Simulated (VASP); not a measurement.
**Be₄S₂Se₂ (ordered alloy cell): computed properties**

Calculation: PBEsol GGA, VASP's PBE PAW potentials (set 64) (plane waves; VASP).

```json
{
 "space_group": "P-4m2 (115)",
 "cell": "a = b = 3.529 Å, c = 4.983 Å, α = β = γ = 90.00°",
 "volume_per_atom": "15.52 Å^3/atom",
 "band gap (on the k-mesh)": "2.30 eV",
 "band_edge_character": "Γ to Γ in the 8-atom cell below; zinc blende's X points fold onto Γ there, so this doesn't show a direct gap in the smaller primitive cell",
 "density": "3.45 g/cm³"
}
```

```
Be2SSe
1.0
    4.99113     0.00000     0.00000
    0.00000     4.99113     0.00000
    0.00000     0.00000     4.98342
Be Se S
4 2 2
Cartesian
  0.00000   0.00000   4.91327
  2.49556   2.49556   4.91327
  2.49556   0.00000   2.56186
  0.00000   2.49556   2.56186
  1.24778   1.24778   1.24586
  3.74334   3.74334   1.24586
  3.74334   1.24778   3.73757
  1.24778   3.74334   3.73757
```

The structure was generated: Be4S2Se2 was put into an ordered model structure (P-4m2), which need not be its known phase. It was relaxed first. Symmetry was kept, so distortions that lower it aren't found.
